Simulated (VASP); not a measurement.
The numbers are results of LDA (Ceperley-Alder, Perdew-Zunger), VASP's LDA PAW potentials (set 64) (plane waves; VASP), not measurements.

VASP input:

**INCAR**
```
SYSTEM = Na2S
PREC = Accurate; ENCUT = 500; LREAL = .FALSE.
LASPH = .TRUE.
EDIFF = 1E-6; NELM = 100; ALGO = Normal
ISMEAR = 0; SIGMA = 0.05
IBRION = 2; NSW = 40; ISIF = 3
EDIFFG = -0.02; PSTRESS = 200
LWAVE = .FALSE.; LCHARG = .FALSE.
```

### KPOINTS
```
Automatic mesh
0
Gamma
7 7 7
0 0 0
```

File POSCAR:
```
Na2S
1.0
  0.0000000000   2.8850656910   2.8850656910
  2.8850656910   0.0000000000   2.8850656910
  2.8850656910   2.8850656910   0.0000000000
Na S
2 1
Cart
  1.4425328455   1.4425328455   1.4425328455
  4.3275985365   4.3275985365   4.3275985365
  0.0000000000   0.0000000000   0.0000000000
```

POTCAR, in this order: Na_pv S (LDA.64 set). Program: vasp_std.

Task: Predict the energy per atom (σ→0), pressure, band gap (on the k-mesh).

Result: 
The energy per atom (σ→0) is -3.367 eV/atom, the band gap (on the k-mesh) is 3.72 eV and the pressure is 19.92 GPa.

OSZICAR:
```
...
DAV:   6    -0.102054882303E+02    0.82349E+00   -0.16340E+00   766   0.885E+00    0.398E+00
DAV:   7    -0.101087493039E+02    0.96739E-01   -0.28526E-01   620   0.328E+00    0.235E+00
DAV:   8    -0.100999377154E+02    0.88116E-02   -0.11367E-02   710   0.140E+00    0.206E-01
DAV:   9    -0.100999123752E+02    0.25340E-04   -0.21935E-03   796   0.695E-01    0.129E-01
DAV:  10    -0.100998805544E+02    0.31821E-04   -0.52171E-04   608   0.173E-01    0.408E-02
DAV:  11    -0.100998729186E+02    0.76358E-05   -0.49031E-05   620   0.912E-02    0.294E-02
DAV:  12    -0.100998726184E+02    0.30022E-06   -0.39961E-06   704   0.139E-02
   1 F= -.41044952E+01 E0= -.41044952E+01  d E =-.410450E+01
```

The compound is Na2S in the antifluorite structure. It was relaxed first under an external pressure of 20 GPa.
